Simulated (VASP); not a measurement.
Calculation: modified Becke-Johnson potential (mBJ), VASP's PBE PAW potentials (set 64) (plane waves; VASP 6.6.1).

VASP input:

**KPOINTS**
```
Regular mesh
0
G
 4 4 4
```

### INCAR
```
! general
SYSTEM   =  Ga8As6Sb2
PREC     =  Accurate
ENCUT    =  400
LREAL    =  Auto   ! projection in real space or not
LASPH    =  T   ! aspherical one-centre terms

! electronic loop
EDIFF    =  1E-6   ! SCF stop (eV)
NELM     =  200
ALGO     =  Normal   ! blocked Davidson
LMAXMIX  =  4   ! l cut-off of mixed one-centre charges
LMIXTAU  =  T

! smearing
ISMEAR   =  0   ! Gaussian
SIGMA    =  0.05   ! width (eV)

! functional
METAGGA  =  MBJ

! ions
ISIF     =  0

! output
LWAVE    =  F
LCHARG   =  F
```

### POSCAR
```
Ga8As6Sb2
1
    0.0000000000     5.8640200275     5.8640200275
    5.8640200275     0.0000000000     5.8640200275
    5.8640200275     5.8640200275     0.0000000000
Ga Sb As
8 2 6
Direct
  0.9959791144   0.9959791144   0.9959791144
  0.9959791144   0.9959791144   0.5120626568
  0.9959791144   0.5120626568   0.9959791144
  0.0120626568   0.4959791144   0.4959791144
  0.5120626568   0.9959791144   0.9959791144
  0.4959791144   0.0120626568   0.4959791144
  0.4959791144   0.4959791144   0.0120626568
  0.4959791144   0.4959791144   0.4959791144
  0.1250000000   0.1250000000   0.1250000000
  0.6250000000   0.6250000000   0.6250000000
  0.1250000000   0.1250000000   0.6250000000
  0.1250000000   0.6250000000   0.1250000000
  0.1250000000   0.6250000000   0.6250000000
  0.6250000000   0.1250000000   0.1250000000
  0.6250000000   0.1250000000   0.6250000000
  0.6250000000   0.6250000000   0.1250000000
```

POTCAR, in this order: Ga_d Sb As (PBE.64 set). Program: vasp_std. Read from the step before: WAVECAR.

What VASP printed:

### OUTCAR
```
 ion  position               nearest neighbor table
   1  0.996  0.996  0.996-  11 2.51  12 2.51  14 2.51   9 2.62
   2  0.996  0.996  0.512-  11 2.51  13 2.51  15 2.51   9 2.62
   3  0.996  0.512  0.996-  12 2.51  13 2.51  16 2.51   9 2.62
   4  0.012  0.496  0.496-  11 2.51  12 2.51  13 2.51  10 2.62
   5  0.512  0.996  0.996-  14 2.51  15 2.51  16 2.51   9 2.62
   6  0.496  0.012  0.496-  11 2.51  14 2.51  15 2.51  10 2.62
   7  0.496  0.496  0.012-  12 2.51  14 2.51  16 2.51  10 2.62
   8  0.496  0.496  0.496-  13 2.51  15 2.51  16 2.51  10 2.62
   9  0.125  0.125  0.125-   2 2.62   3 2.62   5 2.62   1 2.62
  10  0.625  0.625  0.625-   4 2.62   6 2.62   7 2.62   8 2.62
  11  0.125  0.125  0.625-   1 2.51   2 2.51   4 2.51   6 2.51
  12  0.125  0.625  0.125-   1 2.51   3 2.51   4 2.51   7 2.51
  13  0.125  0.625  0.625-   2 2.51   3 2.51   4 2.51   8 2.51
  14  0.625  0.125  0.125-   1 2.51   5 2.51   6 2.51   7 2.51
  15  0.625  0.125  0.625-   2 2.51   5 2.51   6 2.51   8 2.51
  16  0.625  0.625  0.125-   3 2.51   5 2.51   7 2.51   8 2.51
  LATTYP: Found a face centered cubic cell.
 ALAT       =    11.7280400550
 Subroutine PRICEL returns following result:
  LATTYP: Found a simple cubic cell.
 ALAT       =     5.8640200275
 Subroutine GETGRP returns: Found 24 space group operations
The static configuration has the point symmetry C_3v.
 The point group associated with its full space group is T_d .
The dynamic configuration has the point symmetry C_3v.
 Subroutine INISYM returns: Found 24 space group operations
 Subroutine IBZKPT returns following result:
 Found      8 irreducible k-points:

 Following reciprocal coordinates:
            Coordinates               Weight
  0.000000  0.000000  0.000000      1.000000
  0.250000  0.000000  0.000000      8.000000
  0.500000  0.000000  0.000000      4.000000
  0.250000  0.250000  0.000000      6.000000
  0.500000  0.250000  0.000000     24.000000
 -0.250000  0.250000  0.000000     12.000000
  0.500000  0.500000  0.000000      3.000000
 -0.250000  0.500000  0.250000      6.000000
   k-points           NKPTS =      8   k-points in BZ     NKDIM =      8   number of bands    NBANDS=     86
   number of dos      NEDOS =    301   number of ions     NIONS =     16
   total plane-waves  NPLWV = 157464
   dimension x,y,z NGX =    54 NGY =   54 NGZ =   54
   dimension x,y,z NGXF=   108 NGYF=  108 NGZF=  108
   ions per type =               8   2   6
   PREC   = accura    normal or accurate (medium, high low for compatibility)
   ISTART =      1    job   : 0-new  1-cont  2-samecut
   ICHARG =      0    charge: 1-file 2-atom 10-const
   ISPIN  =      1    spin polarized calculation?
   LNONCOLLINEAR =      F non collinear calculations
   LSORBIT =      F    spin-orbit coupling
   INIWAV =      1    electr: 0-lowe 1-rand  2-diag
   ENCUT  =  400.0 eV  29.40 Ry    5.42 a.u.  13.52 13.52 13.52*2*pi/ulx,y,z
   NELM   =    200;   NELMIN=  2; NELMDL=  0     # of ELM steps
   EDIFF  = 0.1E-05   stopping-criterion for ELM
   LREAL  =      T    real-space projection
   NLSPLINE    = F    spline interpolate recip. space projectors
   LMAXMIX     =    4 max onsite mixed and CHGCAR
   VOSKOWN=      0    Vosko Wilk Nusair interpolation
   EDIFFG = 0.1E-04   stopping-criterion for IOM
   NSW    =      0    number of steps for IOM
   NBLOCK =      1;   KBLOCK =      1    inner block; outer block
   IBRION =     -1    ionic relax: 0-MD 1-quasi-New 2-CG
   NFREE  =      0    steps in history (QN), initial steepest desc. (CG)
   ISIF   =      0    stress and relaxation
   ISYM   =      2    0-nonsym 1-usesym 2-fastsym
   TEIN   =    0.0    initial temperature
   TEBEG  =    0.0;   TEEND  =   0.0 temperature during run
   SMASS  =  -3.00    Nose mass-parameter (am)
   PSTRESS=    0.0 pullay stress
   NELECT =     144.0000    total number of electrons
   EFERMI =   0.00;   METHOD = LEGACY
   ISMEAR =     0;   SIGMA  =   0.05  broadening in eV -4-tet -1-fermi 0-gaus
   IALGO  =     38    algorithm
...
```

File OSZICAR:
```
...
DAV:  20     0.211588208361E+04   -0.21651E+00   -0.62965E-01  1528   0.318E+00    0.511E+01
DAV:  21     0.211691705267E+04    0.10350E+01   -0.11137E+00  1616   0.621E+00    0.495E+01
DAV:  22     0.211803148477E+04    0.11144E+01   -0.13004E+00  1376   0.422E+00    0.471E+01
DAV:  23     0.212019426644E+04    0.21628E+01   -0.43565E-01  1676   0.222E+00    0.443E+01
DAV:  24     0.212043528610E+04    0.24102E+00   -0.10138E-01  1440   0.127E+00    0.440E+01
DAV:  25     0.212286679578E+04    0.24315E+01   -0.75116E-01  1376   0.337E+00    0.412E+01
DAV:  26     0.214719075066E+04    0.24324E+02   -0.13124E+02  1376   0.492E+01    0.760E+00
DAV:  27     0.214782400741E+04    0.63326E+00   -0.31201E+00  1748   0.102E+01    0.437E+00
DAV:  28     0.214764334461E+04   -0.18066E+00   -0.18174E-01  1784   0.203E+00    0.412E+00
DAV:  29     0.214595916745E+04   -0.16842E+01   -0.14880E-01  1482   0.231E+00    0.612E+00
DAV:  30     0.214418153658E+04   -0.17776E+01   -0.63449E-01  1608   0.522E+00    0.995E+00
DAV:  31     0.214413307198E+04   -0.48465E-01   -0.32814E-01  1398   0.169E+00    0.108E+01
DAV:  32     0.214531508494E+04    0.11820E+01   -0.22881E-01  1376   0.148E+00    0.851E+00
DAV:  33     0.214591963862E+04    0.60455E+00   -0.24217E-01  1376   0.181E+00    0.699E+00
DAV:  34     0.214656803946E+04    0.64840E+00   -0.73824E-02  1548   0.105E+00    0.550E+00
DAV:  35     0.214681169713E+04    0.24366E+00   -0.67271E-02  1394   0.859E-01    0.487E+00
DAV:  36     0.214684114199E+04    0.29445E-01   -0.23183E-02  1770   0.707E-01    0.457E+00
DAV:  37     0.214684131918E+04    0.17719E-03   -0.51225E-04  1646   0.113E-01    0.457E+00
DAV:  38     0.214683216688E+04   -0.91523E-02   -0.34830E-05  1892   0.299E-02    0.459E+00
DAV:  39     0.214697468866E+04    0.14252E+00   -0.51302E-03  1624   0.596E-01    0.430E+00
DAV:  40     0.214692132812E+04   -0.53361E-01   -0.11958E-03  1468   0.180E-01    0.439E+00
DAV:  41     0.214688039921E+04   -0.40929E-01   -0.11298E-02  1446   0.791E-01    0.447E+00
DAV:  42     0.214713501326E+04    0.25461E+00   -0.20398E-02  1394   0.406E-01    0.402E+00
DAV:  43     0.214716209570E+04    0.27082E-01   -0.89163E-04  1834   0.123E-01    0.393E+00
DAV:  44     0.214711757559E+04   -0.44520E-01   -0.89043E-04  1486   0.175E-01    0.395E+00
DAV:  45     0.214708444455E+04   -0.33131E-01   -0.11839E-02  1414   0.599E-01    0.390E+00
DAV:  46     0.214709351343E+04    0.90689E-02   -0.23344E-02  1572   0.830E-01    0.367E+00
DAV:  47     0.214734968182E+04    0.25617E+00   -0.18701E-02  1376   0.525E-01    0.321E+00
DAV:  48     0.214738163722E+04    0.31955E-01   -0.19241E-02  1376   0.526E-01    0.331E+00
DAV:  49     0.214746179112E+04    0.80154E-01   -0.49768E-03  1496   0.287E-01    0.326E+00
DAV:  50     0.214747485555E+04    0.13064E-01   -0.40138E-03  1430   0.266E-01    0.327E+00
DAV:  51     0.214776356059E+04    0.28871E+00   -0.11209E-02  1402   0.235E-01    0.268E+00
DAV:  52     0.214822663785E+04    0.46308E+00   -0.18578E-02  1456   0.537E-01    0.181E+00
DAV:  53     0.214818626905E+04   -0.40369E-01   -0.33787E-03  1640   0.303E-01    0.182E+00
DAV:  54     0.214827626994E+04    0.90001E-01   -0.38346E-04  1564   0.936E-02    0.165E+00
DAV:  55     0.214845280406E+04    0.17653E+00   -0.88811E-04  1446   0.860E-02    0.131E+00
DAV:  56     0.214866126510E+04    0.20846E+00   -0.69020E-04  1590   0.883E-02    0.928E-01
DAV:  57     0.214886057266E+04    0.19931E+00   -0.34731E-02  1384   0.671E-01    0.542E-01
DAV:  58     0.214914215875E+04    0.28159E+00   -0.71463E-03  1730   0.361E-01    0.271E-01
DAV:  59     0.214916706852E+04    0.24910E-01   -0.88623E-04  1458   0.949E-02    0.344E-01
DAV:  60     0.214915423431E+04   -0.12834E-01   -0.98891E-04  1420   0.209E-01    0.385E-01
DAV:  61     0.214917629384E+04    0.22060E-01   -0.79197E-04  1404   0.108E-01    0.457E-01
DAV:  62     0.214910275127E+04   -0.73543E-01   -0.53161E-03  1376   0.203E-01    0.464E-01
DAV:  63     0.214908607280E+04   -0.16678E-01   -0.33378E-04  1596   0.725E-02    0.490E-01
DAV:  64     0.214896013914E+04   -0.12593E+00   -0.83074E-04  1432   0.154E-01    0.376E-01
DAV:  65     0.214885186949E+04   -0.10827E+00   -0.33099E-04  1666   0.847E-02    0.262E-01
DAV:  66     0.214878370426E+04   -0.68165E-01   -0.28885E-04  1460   0.589E-02    0.211E-01
DAV:  67     0.214879270246E+04    0.89982E-02   -0.32471E-03  1396   0.170E-01    0.242E-01
DAV:  68     0.214878546924E+04   -0.72332E-02   -0.17714E-04  1778   0.624E-02    0.237E-01
DAV:  69     0.214873539238E+04   -0.50077E-01   -0.41358E-05  1542   0.391E-02    0.190E-01
DAV:  70     0.214873220410E+04   -0.31883E-02   -0.22034E-05  1228   0.190E-02    0.184E-01
DAV:  71     0.214870075030E+04   -0.31454E-01   -0.94141E-05  1424   0.369E-02    0.212E-01
DAV:  72     0.214850245136E+04   -0.19830E+00   -0.87037E-04  1406   0.119E-01    0.836E-01
DAV:  73     0.214851582162E+04    0.13370E-01   -0.23968E-04  1512   0.643E-02    0.830E-01
DAV:  74     0.214853654554E+04    0.20724E-01   -0.29774E-05  1396   0.247E-02    0.780E-01
DAV:  75     0.214854652540E+04    0.99799E-02   -0.24032E-05  1264   0.221E-02    0.763E-01
DAV:  76     0.214854834164E+04    0.18162E-02   -0.65209E-06  1148   0.869E-03    0.755E-01
DAV:  77     0.214869892211E+04    0.15058E+00   -0.37097E-04  1424   0.662E-02    0.369E-01
DAV:  78     0.214866467858E+04   -0.34244E-01   -0.14991E-04  1434   0.487E-02    0.452E-01
DAV:  79     0.214866435632E+04   -0.32226E-03   -0.60293E-05  1436   0.371E-02    0.469E-01
DAV:  80     0.214864856156E+04   -0.15795E-01   -0.18578E-04  1412   0.639E-02    0.531E-01
DAV:  81     0.214868483470E+04    0.36273E-01   -0.38589E-04  1432   0.135E-01    0.561E-01
DAV:  82     0.214876655603E+04    0.81721E-01   -0.33198E-04  1412   0.684E-02    0.383E-01
DAV:  83     0.214877701005E+04    0.10454E-01   -0.12755E-04  1464   0.448E-02    0.386E-01
DAV:  84     0.214880095668E+04    0.23947E-01   -0.10955E-03  1406   0.121E-01    0.381E-01
DAV:  85     0.214883817659E+04    0.37220E-01   -0.55736E-04  1424   0.929E-02    0.318E-01
DAV:  86     0.214885632463E+04    0.18148E-01   -0.42874E-04  1400   0.909E-02    0.298E-01
DAV:  87     0.214893581818E+04    0.79494E-01   -0.31398E-04  1480   0.807E-02    0.134E-01
DAV:  88     0.214897124624E+04    0.35428E-01   -0.33598E-04  1412   0.701E-02    0.117E-01
DAV:  89     0.214901245477E+04    0.41209E-01   -0.14694E-04  1412   0.512E-02    0.643E-02
DAV:  90     0.214904273799E+04    0.30283E-01   -0.36396E-05  1316   0.239E-02    0.118E-02
DAV:  91     0.214904831046E+04    0.55725E-02   -0.18244E-05  1168   0.186E-02    0.110E-02
DAV:  92     0.214905744735E+04    0.91369E-02   -0.14473E-05  1128   0.177E-02    0.371E-03
DAV:  93     0.214905965186E+04    0.22045E-02   -0.62529E-06  1122   0.110E-02    0.197E-03
DAV:  94     0.214906063302E+04    0.98115E-03   -0.70953E-07   956   0.430E-03    0.153E-03
DAV:  95     0.214906010957E+04   -0.52344E-03   -0.28230E-07   818   0.299E-03    0.851E-04
DAV:  96     0.214905947297E+04   -0.63661E-03   -0.11039E-07   796   0.197E-03    0.134E-04
DAV:  97     0.214905970283E+04    0.22986E-03   -0.77235E-08   796   0.153E-03    0.234E-04
DAV:  98     0.214905987478E+04    0.17195E-03   -0.28636E-08   790   0.105E-03    0.549E-04
DAV:  99     0.214905971945E+04   -0.15532E-03   -0.17955E-08   778   0.760E-04    0.288E-04
DAV: 100     0.214905962072E+04   -0.98732E-04   -0.73621E-09   778   0.543E-04    0.266E-05
DAV: 101     0.214905964807E+04    0.27349E-04   -0.51983E-09   778   0.414E-04    0.164E-05
DAV: 102     0.214905961604E+04   -0.32032E-04   -0.19379E-09   778   0.262E-04    0.329E-05
DAV: 103     0.214905961328E+04   -0.27589E-05   -0.87366E-10   778   0.148E-04    0.431E-05
DAV: 104     0.214905961466E+04    0.13782E-05   -0.62278E-10   778   0.141E-04    0.484E-05
DAV: 105     0.214905962991E+04    0.15256E-04   -0.70172E-10   778   0.139E-04    0.297E-05
DAV: 106     0.214905963774E+04    0.78299E-05   -0.29131E-10   778   0.107E-04    0.191E-05
DAV: 107     0.214905964159E+04    0.38509E-05   -0.15432E-10   778   0.682E-05    0.112E-05
DAV: 108     0.214905964245E+04    0.86007E-06   -0.82278E-11   778   0.523E-05
   1 F= 0.21490596E+04 E0= 0.21490596E+04  d E =-.111923E-16
```

OUTCAR:
```
------------------------ aborting loop because EDIFF is reached ----------------------------------------
  volume of cell :      403.29
      direct lattice vectors                 reciprocal lattice vectors
     0.000000000  5.864020027  5.864020027    -0.085265739  0.085265739  0.085265739
     5.864020027  0.000000000  5.864020027     0.085265739 -0.085265739  0.085265739
     5.864020027  5.864020027  0.000000000     0.085265739  0.085265739 -0.085265739
 POSITION                                       TOTAL-FORCE (eV/Angst)
 -----------------------------------------------------------------------------------
     11.68088     11.68088     11.68088         0.627157      0.627157      0.627157
      8.84319      8.84319     11.68088        -0.627157     -0.627157      0.627157
      8.84319     11.68088      8.84319        -0.627157      0.627157     -0.627157
      5.81686      2.97917      2.97917         0.627157     -0.627157     -0.627157
     11.68088      8.84319      8.84319         0.627157     -0.627157     -0.627157
      2.97917      5.81686      2.97917        -0.627157      0.627157     -0.627157
      2.97917      2.97917      5.81686        -0.627157     -0.627157      0.627157
      5.81686      5.81686      5.81686         0.627157      0.627157      0.627157
      1.46601      1.46601      1.46601        -0.000000     -0.000000     -0.000000
      7.33003      7.33003      7.33003        -0.000000     -0.000000     -0.000000
      4.39802      4.39802      1.46601        -0.000000     -0.000000     -0.000000
      4.39802      1.46601      4.39802        -0.000000     -0.000000     -0.000000
      7.33003      4.39802      4.39802        -0.000000     -0.000000     -0.000000
      1.46601      4.39802      4.39802        -0.000000     -0.000000     -0.000000
      4.39802      7.33003      4.39802        -0.000000     -0.000000     -0.000000
      4.39802      4.39802      7.33003        -0.000000     -0.000000     -0.000000
 -----------------------------------------------------------------------------------
    total drift:                                0.002376      0.002376      0.002375
  FREE ENERGIE OF THE ION-ELECTRON SYSTEM (eV)
  ---------------------------------------------------
  free  energy   TOTEN  =      2149.0596424546 eV

  energy  without entropy=     2149.0596424546  energy(sigma->0) =     2149.05964245

     CMBJ =    1.0000

     CMBJA=   -0.0120

     CMBJB=    1.0230

     CMBJE=    0.5000

    CMBJ =    1.2229
```
(Selected blocks of OUTCAR.)

File OUTCAR:
```
 val. band max:        3.8048701306   @ k =   0.0000   0.0000   0.0000

 cond. band min:       4.5474091441   @ k =   0.0000   0.0000   0.0000


 Fermi energy:         4.0890054629

 k-point     1 :       0.0000    0.0000    0.0000
  band No.  band energies     occupation
      1     -11.3538      2.00000
      2     -11.3538      2.00000
      3     -11.3471      2.00000
      4     -11.3318      2.00000
      5     -11.3318      2.00000
      6     -11.3317      2.00000
      7     -11.3163      2.00000
      8     -11.2848      2.00000
      9     -11.2848      2.00000
     10     -11.2844      2.00000
     11     -11.2753      2.00000
     12     -11.2753      2.00000
     13     -11.2750      2.00000
     14     -11.2684      2.00000
     15     -11.2684      2.00000
     16     -11.2620      2.00000
     17     -11.2619      2.00000
     18     -11.2619      2.00000
     19     -11.2567      2.00000
     20     -11.2567      2.00000
     21     -11.2566      2.00000
     22     -11.2460      2.00000
     23     -11.2457      2.00000
     24     -11.2457      2.00000
     25     -11.2058      2.00000
     26     -11.2058      2.00000
     27     -11.2058      2.00000
     28     -11.1926      2.00000
     29     -11.1925      2.00000
     30     -11.1925      2.00000
     31     -11.1918      2.00000
     32     -11.1918      2.00000
     33     -11.1908      2.00000
     34     -11.1908      2.00000
     35     -11.1908      2.00000
     36     -11.1887      2.00000
     37     -11.1887      2.00000
     38     -11.1833      2.00000
     39     -11.1833      2.00000
     40     -11.1832      2.00000
     41      -8.1420      2.00000
     42      -6.8460      2.00000
     43      -6.8459      2.00000
     44      -6.8457      2.00000
     45      -6.2411      2.00000
     46      -6.2411      2.00000
     47      -5.5393      2.00000
     48      -4.9551      2.00000
     49      -2.4648      2.00000
     50      -2.4647      2.00000
     51      -2.4646      2.00000
...
```

mBJ is a potential without an energy functional, so only the levels count. Unless said otherwise, spin-orbit coupling is left out, though it shifts the bands of the heavy elements here.

The cell's shape comes from a PBE relaxation.
